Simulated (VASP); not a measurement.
These are PBEsol GGA, VASP's PBE PAW potentials (set 64) (plane waves; VASP) values and carry that method's errors.

VASP ran on this input.

POSCAR:
```
Nb2CS2
1
    3.2408564962     0.0000000000     0.0000000000
   -1.6204282481     2.8066641154     0.0000000000
    0.0000000000     0.0000000000     8.5939703791
Nb C S
2 1 2
Direct
  0.6666670000   0.3333330000   0.8620304389
  0.3333330000   0.6666670000   0.1379695611
  0.0000000000   0.0000000000   0.0000000000
  0.6666670000   0.3333330000   0.3280720607
  0.3333330000   0.6666670000   0.6719279393
```

File KPOINTS:
```
Automatic mesh
0
Gamma
12 12 4
0 0 0
```

**INCAR**
```
! general
SYSTEM   =  Nb2CS2
PREC     =  Accurate
ENCUT    =  520
LREAL    =  .False.
LASPH    =  .True.

! electronic loop
EDIFF    =  1E-7
NELM     =  100
ALGO     =  Normal
LMAXMIX  =  4

! smearing
ISMEAR   =  -5

! functional
GGA      =  PS

! ions
ISIF     =  2

! output
LWAVE    =  .False.
LCHARG   =  .True.
LORBIT   =  11
NEDOS    =  601

! other
LEFG     =  .True.
```

POTCAR, in this order: Nb_sv C S (PBE.64 set). Program: vasp_std.

The run wrote:

### OSZICAR
```
       N       E                     dE             d eps       ncg     rms          rms(c)
DAV:   1     0.435634309696E+03    0.43563E+03   -0.23016E+04  3458   0.167E+03
DAV:   2    -0.842534651679E+01   -0.44406E+03   -0.43936E+03  4262   0.599E+02
DAV:   3    -0.482784831892E+02   -0.39853E+02   -0.39483E+02  6420   0.134E+02
DAV:   4    -0.504188394212E+02   -0.21404E+01   -0.21314E+01  5260   0.267E+01
DAV:   5    -0.505430119972E+02   -0.12417E+00   -0.12399E+00  6204   0.625E+00    0.181E+01
DAV:   6    -0.454166663230E+02    0.51263E+01   -0.35599E+01  5147   0.345E+01    0.844E+00
DAV:   7    -0.452512141782E+02    0.16545E+00   -0.27972E+00  6019   0.100E+01    0.412E+00
DAV:   8    -0.452320376350E+02    0.19177E-01   -0.28860E-01  5276   0.364E+00    0.183E+00
DAV:   9    -0.452267933589E+02    0.52443E-02   -0.69548E-02  5188   0.173E+00    0.520E-01
DAV:  10    -0.452277847576E+02   -0.99140E-03   -0.19635E-02  5436   0.840E-01    0.345E-01
DAV:  11    -0.452273906270E+02    0.39413E-03   -0.58217E-03  5116   0.469E-01    0.744E-02
DAV:  12    -0.452274045723E+02   -0.13945E-04   -0.81708E-04  4804   0.182E-01    0.282E-02
DAV:  13    -0.452274119474E+02   -0.73752E-05   -0.13190E-04  5180   0.879E-02    0.163E-02
DAV:  14    -0.452274073597E+02    0.45877E-05   -0.79827E-06  5076   0.176E-02    0.104E-02
DAV:  15    -0.452274058418E+02    0.15179E-05   -0.62829E-06  4796   0.137E-02    0.511E-03
DAV:  16    -0.452274075254E+02   -0.16835E-05   -0.36061E-07  4060   0.498E-03    0.190E-03
DAV:  17    -0.452274075647E+02   -0.39346E-07   -0.37007E-08  3489   0.206E-03
   1 F= -.45227408E+02 E0= -.45227408E+02  d E =0.000000E+00
```

OUTCAR:
```
------------------------ aborting loop because EDIFF is reached ----------------------------------------
  FORCE on cell =-STRESS in cart. coord.  units (eV):
  Direction    XX          YY          ZZ          XY          YZ          ZX
  --------------------------------------------------------------------------------------
  Total        0.0124305      0.0124305      0.0653984     -0.0000000      0.0000000      0.0000000
  in kB        0.2547739      0.2547740      1.3403980     -0.0000000      0.0000000      0.0000000
  external PRESSURE =       0.6166486 kB  Pullay stress =       0.0000000 kB
  volume of cell :       78.17
      direct lattice vectors                 reciprocal lattice vectors
     3.240856496  0.000000000  0.000000000     0.308560407  0.178147430  0.000000000
    -1.620428248  2.806664115  0.000000000     0.000000000  0.356294861  0.000000000
     0.000000000  0.000000000  8.593970379     0.000000000  0.000000000  0.116360652
  FREE ENERGIE OF THE ION-ELECTRON SYSTEM (eV)
  ---------------------------------------------------
  free  energy   TOTEN  =       -45.2274075647 eV

  energy  without entropy=      -45.2274075647  energy(sigma->0) =      -45.22740756

 total charge

# of ion       s       p       d       tot
------------------------------------------
    1        2.172   6.073   2.398  10.643
    2        2.172   6.073   2.398  10.643
    3        0.882   1.521   0.000   2.402
    4        1.358   2.330   0.000   3.688
    5        1.358   2.330   0.000   3.688
--------------------------------------------------
tot          7.942  18.328   4.795  31.065
```
(Selected blocks of OUTCAR.)

OUTCAR:
```
 val. band max:        8.7019157643   @ k =   0.2500   0.2500   0.0000

 cond. band min:       8.5322759204   @ k =   0.1667   0.1667   0.0000


 Fermi energy:         8.6580233248

 k-point     1 :       0.0000    0.0000    0.0000
  band No.  band energies     occupation
      1     -46.8016      2.00000
      2     -46.7095      2.00000
      3     -23.2262      2.00000
      4     -22.7063      2.00000
      5     -22.7063      2.00000
      6     -22.6580      2.00000
      7     -22.6234      2.00000
      8     -22.6233      2.00000
      9      -5.4843      2.00000
     10      -4.7417      2.00000
     11      -2.6990      2.00000
     12       2.2124      2.00000
     13       3.9406      2.00000
     14       3.9406      2.00000
     15       4.1777      2.00000
     16       6.5581      2.00000
     17       6.5581      2.00000
     18       7.6610      2.00000
     19       7.8349      2.00000
     20       7.8349      2.00000
     21       8.1722      2.00000
     22       8.6905      0.01668
     23       8.6905      0.01302
     24      10.0915      0.00000
     25      10.1045      0.00000

 k-point     2 :       0.0833   -0.0000    0.0000
  band No.  band energies     occupation
      1     -46.7967      2.00000
      2     -46.7074      2.00000
      3     -23.2155      2.00000
      4     -22.7632      2.00000
      5     -22.7192      2.00000
      6     -22.6557      2.00000
      7     -22.6375      2.00000
      8     -22.6264      2.00000
      9      -5.3771      2.00000
     10      -4.6739      2.00000
     11      -2.6884      2.00000
     12       2.3620      2.00000
     13       3.4642      2.00000
     14       4.0064      2.00000
     15       4.6902      2.00000
     16       6.0544      2.00000
     17       6.5804      2.00000
     18       7.2394      2.00000
     19       7.4915      2.00000
     20       7.7368      2.00000
     21       8.0189      2.00000
     22       8.9091     -0.00386
     23       8.9443     -0.00242
...
```

Without a dispersion term in the relaxation, distances and binding between the weakly bound layers, chains or molecules are unreliable, and so is what depends on them. For a metal the tetrahedron method with Blöchl corrections gives inexact stress and forces.

The structure comes from a computed database's Nb2CS2 entry (P-3m1); how it stands against other phases isn't given here. It was relaxed first, which changed the volume by -11 %.
